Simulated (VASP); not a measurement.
A cell of CdI$_{2}$ (1T layered) near equilibrium:

```
CELL_PARAMETERS angstrom
      2.11072    -3.65587     0.00000
      2.11072     3.65587     0.00000
      0.00000     0.00000     6.85359
ATOMIC_POSITIONS crystal
  Cd 0.00000 0.00000 0.00000
  I  0.33333 0.66667 0.24859
  I  0.66667 0.33333 0.75141
```

Level of theory: PBEsol GGA, VASP's PBE PAW potentials (set 64) (plane waves; VASP).

Without a dispersion term in the relaxation, distances and binding between the weakly bound layers, chains or molecules are unreliable, and so is what depends on them. Unless said otherwise, spin-orbit coupling is left out, though it shifts the bands of the heavy elements here.

```tsv
run	ΔE (meV/atom)	σxx	σyy	σzz	largest shear component, with its sign (GPa)	gap (eV)
as it is	0.0	0.19	0.19	0.26	0.00	2.32
after one change	10.1	-1.68	-1.68	-1.53	0.00	2.24
```
Stress is in GPa, positive when the cell is compressed; gaps are those on the k-mesh, and 0.00 means metallic.

### Question
Which change was made?
A) uniaxial strain of -4.0 % along z
B) uniaxial strain of +3.0 % along y
C) isotropic strain of +2.0 %
D) isotropic strain of -2.0 %

### Answer
C, isotropic strain of +2.0 %

The compound is CdI2 in the 1T layered structure.
